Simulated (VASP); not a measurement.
OSZICAR of a VASP run on SrBrF (space group P4/nmm):

File OSZICAR:
```
...
RMM:  11    -0.296118280442E+00   -0.23133E-05   -0.59879E-07  3356   0.670E-04    0.579E-05
RMM:  12    -0.296118129030E+00    0.15141E-06   -0.43107E-07  3441   0.442E-04    0.652E-05
RMM:  13    -0.296118185129E+00   -0.56099E-07   -0.82298E-07  3370   0.327E-04    0.849E-05
RMM:  14    -0.296118263315E+00   -0.78186E-07   -0.38583E-07  3342   0.264E-04    0.112E-04
RMM:  15    -0.296117917372E+00    0.34594E-06   -0.37614E-07  3131   0.227E-04    0.694E-05
RMM:  16    -0.296117600842E+00    0.31653E-06   -0.24448E-07  3131   0.206E-04    0.779E-05
RMM:  17    -0.296117589304E+00    0.11537E-07   -0.20989E-07  3292   0.177E-04    0.753E-05
RMM:  18    -0.296117557529E+00    0.31775E-07   -0.19500E-07  3289   0.164E-04    0.822E-05
 Linear response progress:
  Degree of freedom:   2/  6
       N       E                     dE             d eps       ncg     rms          rms(c)
RMM:   1    -0.321862249475E+00   -0.32186E+00    0.35961E-01  1192   0.295E+00
RMM:   2    -0.324021639822E+00   -0.21594E-02   -0.42776E-02  1208   0.713E-01    0.357E-01
RMM:   3    -0.324717662987E+00   -0.69602E-03   -0.31044E-03  1380   0.241E-01    0.226E-01
RMM:   4    -0.324844878480E+00   -0.12722E-03   -0.65509E-04  1350   0.129E-01    0.530E-02
RMM:   5    -0.325112648469E+00   -0.26777E-03   -0.10345E-04  1478   0.412E-02    0.169E-02
RMM:   6    -0.325194391690E+00   -0.81743E-04    0.62574E-06  1451   0.178E-02    0.712E-03
RMM:   7    -0.325201659402E+00   -0.72677E-05   -0.25635E-06  1541   0.713E-03    0.279E-03
RMM:   8    -0.325175546365E+00    0.26113E-04   -0.41643E-06  1511   0.391E-03    0.987E-04
RMM:   9    -0.325174016880E+00    0.15295E-05   -0.58538E-06  1620   0.207E-03    0.494E-04
RMM:  10    -0.325170827902E+00    0.31890E-05    0.94464E-06  1580   0.118E-03    0.132E-04
RMM:  11    -0.325171187893E+00   -0.35999E-06    0.33641E-06  1638   0.738E-04    0.120E-04
RMM:  12    -0.325170609635E+00    0.57826E-06   -0.82286E-07  1594   0.502E-04    0.421E-05
RMM:  13    -0.325170391136E+00    0.21850E-06    0.17646E-07  1622   0.374E-04    0.371E-05
RMM:  14    -0.325170491364E+00   -0.10023E-06   -0.52309E-07  1643   0.288E-04    0.370E-05
RMM:  15    -0.325170435030E+00    0.56334E-07   -0.14303E-07  1648   0.245E-04    0.388E-05
 Linear response progress:
  Degree of freedom:   3/  6
       N       E                     dE             d eps       ncg     rms          rms(c)
RMM:   1    -0.144247196274E+00   -0.14425E+00    0.53352E-02  2822   0.125E+00
RMM:   2    -0.143091889510E+00    0.11553E-02   -0.42688E-03  2325   0.209E-01    0.165E-01
RMM:   3    -0.143501552924E+00   -0.40966E-03   -0.58429E-04  2618   0.610E-02    0.102E-01
RMM:   4    -0.144142362536E+00   -0.64081E-03   -0.20749E-04  2421   0.481E-02    0.136E-02
RMM:   5    -0.144029553720E+00    0.11281E-03   -0.52066E-05  2780   0.170E-02    0.877E-03
RMM:   6    -0.144017719503E+00    0.11834E-04   -0.85291E-06  2905   0.755E-03    0.297E-03
RMM:   7    -0.144017811834E+00   -0.92331E-07   -0.63183E-06  3121   0.308E-03    0.144E-03
RMM:   8    -0.144024560446E+00   -0.67486E-05   -0.17541E-05  3073   0.181E-03    0.538E-04
RMM:   9    -0.144026233637E+00   -0.16732E-05    0.14184E-05  3225   0.813E-04    0.209E-04
RMM:  10    -0.144027136032E+00   -0.90240E-06    0.15727E-06  3311   0.432E-04    0.748E-05
RMM:  11    -0.144027123304E+00    0.12728E-07    0.16841E-06  3357   0.236E-04    0.239E-05
RMM:  12    -0.144027078697E+00    0.44607E-07    0.56183E-08  3396   0.158E-04    0.135E-05
RMM:  13    -0.144027046713E+00    0.31985E-07   -0.19121E-08  3268   0.117E-04    0.111E-05
RMM:  14    -0.144027068093E+00   -0.21381E-07   -0.13543E-07  3144   0.101E-04    0.643E-06
RMM:  15    -0.144027069425E+00   -0.13316E-08   -0.36632E-08  3088   0.920E-05    0.471E-06
 Linear response progress:
  Degree of freedom:   4/  6
       N       E                     dE             d eps       ncg     rms          rms(c)
RMM:   1    -0.159905662849E+00   -0.15991E+00    0.53895E-02  1363   0.125E+00
RMM:   2    -0.159290933188E+00    0.61473E-03   -0.35012E-03  1138   0.187E-01    0.142E-01
RMM:   3    -0.159580150342E+00   -0.28922E-03   -0.55157E-04  1269   0.599E-02    0.868E-02
RMM:   4    -0.160013962358E+00   -0.43381E-03   -0.32857E-04  1225   0.518E-02    0.185E-02
RMM:   5    -0.159892207641E+00    0.12175E-03    0.10783E-05  1389   0.175E-02    0.111E-02
RMM:   6    -0.159875492986E+00    0.16715E-04    0.41687E-05  1432   0.879E-03    0.397E-03
RMM:   7    -0.159866551365E+00    0.89416E-05    0.44276E-05  1477   0.390E-03    0.123E-03
RMM:   8    -0.159870841447E+00   -0.42901E-05    0.14640E-05  1537   0.213E-03    0.582E-04
RMM:   9    -0.159873134831E+00   -0.22934E-05    0.36764E-05  1585   0.103E-03    0.247E-04
RMM:  10    -0.159872252875E+00    0.88196E-06    0.16023E-05  1570   0.518E-04    0.123E-04
RMM:  11    -0.159872829118E+00   -0.57624E-06    0.32944E-06  1596   0.288E-04    0.499E-05
RMM:  12    -0.159872871369E+00   -0.42251E-07    0.16532E-06  1620   0.201E-04    0.164E-05
RMM:  13    -0.159872981486E+00   -0.11012E-06    0.12183E-06  1677   0.149E-04    0.117E-05
RMM:  14    -0.159873030693E+00   -0.49207E-07    0.10920E-06  1586   0.131E-04    0.461E-06
RMM:  15    -0.159873054773E+00   -0.24080E-07    0.68308E-07  1601   0.122E-04    0.401E-06
RMM:  16    -0.159873080217E+00   -0.25444E-07    0.51048E-07  1579   0.117E-04    0.101E-06
RMM:  17    -0.159873089394E+00   -0.91768E-08    0.35922E-07  1537   0.115E-04    0.584E-07
RMM:  18    -0.159873099233E+00   -0.98391E-08    0.27503E-07  1436   0.114E-04    0.893E-07
RMM:  19    -0.159873103101E+00   -0.38675E-08    0.23471E-07  1374   0.114E-04    0.381E-07
RMM:  20    -0.159873105877E+00   -0.27758E-08    0.23494E-07  1353   0.113E-04    0.207E-07
RMM:  21    -0.159873105670E+00    0.20644E-09    0.17556E-07  1308   0.113E-04    0.239E-07
RMM:  22    -0.159873107578E+00   -0.19075E-08    0.18841E-07  1291   0.113E-04    0.161E-07
RMM:  23    -0.159873109165E+00   -0.15873E-08    0.20393E-07  1306   0.113E-04    0.435E-08
 Linear response progress:
  Degree of freedom:   5/  6
       N       E                     dE             d eps       ncg     rms          rms(c)
RMM:   1    -0.537562933422E+00   -0.53756E+00    0.62385E-01  2680   0.344E+00
RMM:   2    -0.531938892947E+00    0.56240E-02   -0.17052E-02  2125   0.585E-01    0.300E-01
RMM:   3    -0.533464744274E+00   -0.15259E-02   -0.43316E-03  2593   0.183E-01    0.207E-01
RMM:   4    -0.535181736800E+00   -0.17170E-02   -0.81140E-04  2445   0.112E-01    0.153E-02
RMM:   5    -0.535117360355E+00    0.64376E-04   -0.21955E-04  2944   0.356E-02    0.150E-02
RMM:   6    -0.535106782127E+00    0.10578E-04   -0.21826E-05  2994   0.130E-02    0.978E-03
RMM:   7    -0.535087584857E+00    0.19197E-04   -0.33576E-06  2730   0.736E-03    0.132E-03
RMM:   8    -0.535089788864E+00   -0.22040E-05   -0.61100E-08  3152   0.300E-03    0.784E-04
RMM:   9    -0.535089875368E+00   -0.86504E-07   -0.29989E-07  3329   0.117E-03    0.264E-04
RMM:  10    -0.535091026414E+00   -0.11510E-05    0.20554E-08  3176   0.598E-04    0.135E-04
RMM:  11    -0.535091153868E+00   -0.12745E-06    0.11340E-07  3363   0.339E-04    0.334E-05
RMM:  12    -0.535091146292E+00    0.75765E-08   -0.21197E-07  3368   0.225E-04    0.150E-05
RMM:  13    -0.535091030005E+00    0.11629E-06   -0.42870E-08  3257   0.182E-04    0.698E-06
RMM:  14    -0.535091024651E+00    0.53542E-08   -0.92136E-08  3324   0.163E-04    0.645E-06
 Linear response progress:
  Degree of freedom:   6/  6
       N       E                     dE             d eps       ncg     rms          rms(c)
RMM:   1    -0.546266654178E+00   -0.54627E+00    0.66813E-01  2000   0.351E+00
RMM:   2    -0.540117322900E+00    0.61493E-02   -0.17455E-02  1613   0.622E-01    0.339E-01
RMM:   3    -0.541579338249E+00   -0.14620E-02   -0.30294E-03  1928   0.170E-01    0.210E-01
RMM:   4    -0.543165064479E+00   -0.15857E-02   -0.70984E-04  1792   0.115E-01    0.307E-02
RMM:   5    -0.543008227832E+00    0.15684E-03   -0.24948E-04  2249   0.371E-02    0.210E-02
RMM:   6    -0.542939324311E+00    0.68904E-04   -0.87889E-05  2070   0.173E-02    0.343E-03
RMM:   7    -0.542962946039E+00   -0.23622E-04   -0.71323E-05  2278   0.645E-03    0.182E-03
RMM:   8    -0.542961723278E+00    0.12228E-05   -0.39897E-05  2465   0.286E-03    0.701E-04
RMM:   9    -0.542962961796E+00   -0.12385E-05   -0.20151E-05  2350   0.141E-03    0.148E-04
RMM:  10    -0.542959934980E+00    0.30268E-05   -0.11712E-05  2465   0.724E-04    0.189E-04
RMM:  11    -0.542959695017E+00    0.23996E-06   -0.67071E-06  2562   0.392E-04    0.660E-05
RMM:  12    -0.542959367057E+00    0.32796E-06   -0.36863E-06  2510   0.253E-04    0.397E-05
RMM:  13    -0.542959305747E+00    0.61311E-07   -0.15115E-06  2485   0.197E-04    0.157E-05
RMM:  14    -0.542959248433E+00    0.57313E-07   -0.14331E-06  2526   0.171E-04    0.115E-05
RMM:  15    -0.542959201688E+00    0.46745E-07   -0.45172E-07  2466   0.159E-04    0.502E-06
RMM:  16    -0.542959182610E+00    0.19078E-07   -0.42651E-07  2450   0.153E-04    0.252E-06
RMM:  17    -0.542959172941E+00    0.96683E-08   -0.32494E-07  2422   0.150E-04    0.208E-06
RMM:  18    -0.542959158813E+00    0.14128E-07   -0.17423E-07  2256   0.149E-04    0.185E-06
RMM:  19    -0.542959159773E+00   -0.95933E-09   -0.83742E-08  2224   0.149E-04    0.850E-07
 Linear response finished
```

**Question.** Which electronic solver shows in the log?

**Answer.** It is RMM-DIIS, which VASP uses here for the linear response to displaced ions. These lines don't tell the ALGO of the ground-state run: the INCAR had ALGO = Normal.

**Question.** Did the linear response run to its end, and is the last E the crystal's total energy?

**Answer.** It ran to its end: all 6 degrees of freedom were done, and the log closes with "Linear response finished". The last E isn't the total energy, but belongs to the response to one displacement. The run had EDIFF = 1E-8 and NELM = 100 (PBEsol GGA, plane waves, VASP's PBE PAW potentials (set 64)).

The structure comes from a computed database's SrBrF entry (P4/nmm); how it stands against other phases isn't given here. It was relaxed first.
